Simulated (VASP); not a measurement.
```
In31P32Si
1.0
   11.99952     0.00000     0.00000
    0.00000    11.99952     0.00000
    0.00000     0.00000    11.99952
In P Si
31 32 1
Direct
  0.49999   0.00035   0.00043
  0.75006   0.24995   0.00127
  0.75009   0.00115   0.24995
  0.00000   0.00012   0.00008
  0.24998   0.24998   0.99890
  0.50000   0.49994   0.00056
  0.75014   0.75009   0.99884
  0.24995   0.99887   0.24994
  0.49809   0.25336   0.25357
  0.74674   0.50230   0.25363
  0.50001   0.99986   0.49993
  0.74667   0.25335   0.50223
  0.75006   0.99885   0.75020
  0.99981   0.49992   0.00052
  0.24992   0.75010   0.00126
  0.99891   0.24998   0.24996
  0.25331   0.49811   0.25341
  0.50225   0.74680   0.25341
  0.99963   0.00008   0.49985
  0.25327   0.25330   0.49818
  0.74678   0.74667   0.49824
  0.24986   0.00122   0.75011
  0.50207   0.25339   0.74685
  0.74681   0.49789   0.74683
  0.00120   0.75015   0.24996
  0.00015   0.49995   0.49993
  0.25338   0.74693   0.50206
  0.00124   0.24988   0.75015
  0.25296   0.50222   0.74701
  0.49797   0.74675   0.74698
  0.99876   0.75013   0.75011
  0.62357   0.12762   0.12768
  0.87232   0.37653   0.12773
  0.87242   0.12755   0.37658
  0.12533   0.12535   0.12536
  0.37507   0.37504   0.12490
  0.62494   0.62498   0.12465
  0.87470   0.87470   0.12535
  0.37517   0.12464   0.37539
  0.61173   0.38845   0.38847
  0.87557   0.62511   0.37541
  0.62469   0.12456   0.62489
  0.87569   0.37505   0.62494
  0.87463   0.12543   0.87486
  0.12751   0.62356   0.12758
  0.37663   0.87258   0.12755
  0.12470   0.37512   0.37519
  0.38832   0.61188   0.38836
  0.62515   0.87540   0.37541
  0.12727   0.12732   0.62344
  0.38812   0.38843   0.61206
  0.61178   0.61177   0.61195
  0.87250   0.87266   0.62352
  0.37655   0.12740   0.87262
  0.62485   0.37513   0.87576
  0.87270   0.62340   0.87272
  0.12733   0.87278   0.37661
  0.12444   0.62518   0.62474
  0.37524   0.87556   0.62512
  0.12717   0.37655   0.87289
  0.37517   0.62487   0.87580
  0.62339   0.87277   0.87289
  0.12525   0.87464   0.87487
  0.49992   0.50012   0.50028
```
Cell charge -1.

The numbers are results of HSE06 screened hybrid, VASP's PBE PAW potentials (set 64) (plane waves; VASP), not measurements. Numerical set-up: PREC = Normal, LREAL = Auto, ISYM = 0, NELECT = 258.0, EDIFF = 1E-5, 400 eV cut-off, 1×1×1 Γ-centred mesh, Gaussian smearing of 0.050 eV, potentials In P Si.

The cell is charged, with a uniform compensating background. The supercell is sampled at Γ alone, which is coarse: total energies, pressure and levels can be off, energies of defects by several tenths of an eV.

What does the run give for the energy per atom (σ→0)?

- energy per atom (σ→0) = -4.910 eV/atom

Total energies compare only between runs with the same potentials, cut-off and functional.

The cell is a supercell with a defect, built from InP (zinc blende): Si_In, charge -1. The cell's shape comes from a PBE relaxation. The run is not spin-polarised, so no state with unpaired spins was tried.
